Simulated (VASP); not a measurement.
## NiO: relaxation of cell and atoms with PBE

Crystal: NiO.

```
Ni O
1.0
     1.47101    0.84929    2.40111
    -1.47101    0.84929    2.40111
     0.00000   -1.69857    2.40111
Ni O
1 1
Cartesian
  0.0000 0.0000 0.0000
  0.0000 0.0000 3.6017
```

The cell was built by a generator and needn't be a form met in nature.

```
Program                : VASP 6.6.1
Task                   : relaxation of cell and atoms
Functional             : PBE
Potentials or basis    : VASP PAW PBE potentials, release 64 (Ni, O)
Cutoff                 : 520 eV
k mesh                 : 15 × 15 × 15
Occupations            : gaussian, width 0.02 eV
Spin                   : no spin polarisation
Further INCAR settings : ALGO = Fast; EDIFF = 1e-07; IBRION = 2; EDIFFG = -0.002; NSW = 80; ISIF = 3
```

```json
{"Relaxed volume": "9.01 Å³/atom", "Relaxed cell": "a = 2.942 Å, b = 2.942 Å, c = 2.942 Å, α = 60.01°, β = 60.01°, γ = 60.01°", "Space group after relaxing (to 0.05 Å)": "Fm-3m (No. 225)", "Energy gained by relaxing": "0.0 meV/atom", "Ionic steps": "9", "Pressure after relaxing": "0.0 GPa", "Band gap on the k mesh": "none (metal or under the smearing width)"}
```

Final structure:
```cif
data_structure
_symmetry_space_group_name_H-M 'P 1'
_symmetry_Int_Tables_number 1
_cell_length_a 2.9421
_cell_length_b 2.9421
_cell_length_c 2.9421
_cell_angle_alpha 60.014
_cell_angle_beta 60.014
_cell_angle_gamma 60.014
_cell_volume 18.01
loop_
_atom_site_label
_atom_site_type_symbol
_atom_site_fract_x
_atom_site_fract_y
_atom_site_fract_z
_atom_site_occupancy
Ni1 Ni 0.00000 0.00000 0.00000 1
O1 O 0.50000 0.50000 0.50000 1
```

Levels at points of the mesh, in eV from the Fermi level:
```csv
k point,band 4,band 5,band 6,band 7,band 8,band 9,band 10,band 11,band 12
"(0.00, 0.00, 0.00)",-3.18,-1.91,-1.91,-1.91,-1.58,-1.58,1.68,17.86,19.16
```

It took 3 min on 1 thread of Intel(R) Xeon(R) Platinum 8259CL CPU @ 2.50GHz (Skylake/Cascade Lake) (shared host), peak memory 0.21 GiB.

Caveat: the run has no spin polarisation; semilocal functionals often make such compounds metallic where correlation or magnetic order opens a gap, which also shifts bond lengths. With open d or f shells a metallic result of PBE can be an artefact of self-interaction; +U or a hybrid may open a gap.
